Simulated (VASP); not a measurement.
Set up this calculation in VASP 6.6.1, as the native input.

```
Task                   : single point
Functional             : PBE
Potentials or basis    : VASP PAW PBE potentials, release 64 (Hf_pv, Ge_d)
Cutoff                 : 520 eV
k mesh                 : 8 × 8 × 7
Occupations            : fermi-dirac, width 0.05 eV
Spin                   : no spin polarisation
Further INCAR settings : ALGO = Normal; EDIFF = 1e-07; NBANDS = 19
```

The structure of HfGe lies in POSCAR:

```
HfGe
1.0
    3.2196660000      0.0000000000      0.0000000000
    0.0000000000      3.2196660000      0.0000000000
    0.0000000000      0.0000000000      4.1084277000
Hf Ge
1 1
Direct
    0.5000000000      0.5000000000      0.0000000000
    0.0000000000      0.0000000000      0.0000000000
```

The cell was built by a generator and needn't be a form met in nature.

These files were run (other wordings do the same):

INCAR

```
SYSTEM = HfGe
PREC = Accurate
ENCUT = 520
EDIFF = 1E-7
ISMEAR = -1
SIGMA = 0.05
LREAL = .False.
LASPH = .True.
NELM = 80
ALGO = Normal
ISIF = 2
LWAVE = .False.
LCHARG = .False.
GGA = PE
NBANDS = 19
```

KPOINTS

```
Automatic mesh
0
Gamma
  8 8 7
  0 0 0
```

Potentials or basis: VASP PAW PBE potentials, release 64 (Hf_pv, Ge_d).

Command:

```console
$ cat potpaw_PBE.64/Hf_pv/POTCAR potpaw_PBE.64/Ge_d/POTCAR > POTCAR
$ mpirun -np 1 vasp_std > vasp.out
```

It gave:

```yaml
Pressure: 61.3 GPa
Band_gap_on_the_k_mesh: none (metal or under the smearing width)
```

Caveat: the pressure on the cell as given is tens of GPa.

Wall time 32 s on 1 thread of Intel(R) Xeon(R) Platinum 8559C (Emerald Rapids), on a shared host, peak memory 0.17 GiB.
